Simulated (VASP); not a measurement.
## TlBr (CsCl type): computed properties

Method: PBE GGA, VASP's PBE PAW potentials (set 64) (plane waves; VASP).

```json
{
  "space_group": "Pm-3m (221)",
  "cell": "a = 4.046 Å, b = 4.046 Å, c = 4.046 Å, α = 90.00°, β = 90.00°, γ = 90.00°",
  "volume_per_atom": "33.11 Å^3/atom",
  "band gap (over mesh and band path)": "1.99 eV",
  "smallest direct gap (over mesh and band path)": "1.99 eV",
  "hill_bulk_modulus": "20.1 GPa",
  "hill_shear_modulus": "7.7 GPa",
  "Poisson's ratio": "0.331",
  "band_edge_character_without_spin_orbit_coupling": "direct, X to X",
  "band_gap_with_spin_orbit_coupling": "1.54 eV",
  "density": "7.13 g/cm³",
  "optical Γ-point spectrum (without LO–TO splitting)": "20 (×3) cm⁻¹",
  "C11": "36.4 GPa",
  "C12": "12.0 GPa",
  "C44": "5.6 GPa"
}
```

```yaml
crystal:
  lattice:
    - [4.04573, 0.00000, 0.00000]
    - [0.00000, 4.04573, 0.00000]
    - [0.00000, 0.00000, 4.04573]
  atoms:
    - { symbol: Tl, position: [0.00000, 0.00000, 0.00000] }
    - { symbol: Br, position: [0.50000, 0.50000, 0.50000] }
```

Unless said otherwise, spin-orbit coupling is left out, though it shifts the bands of the heavy elements here.

The compound is TlBr in the CsCl type structure. It was relaxed first. Symmetry was kept, so distortions that lower it aren't found.
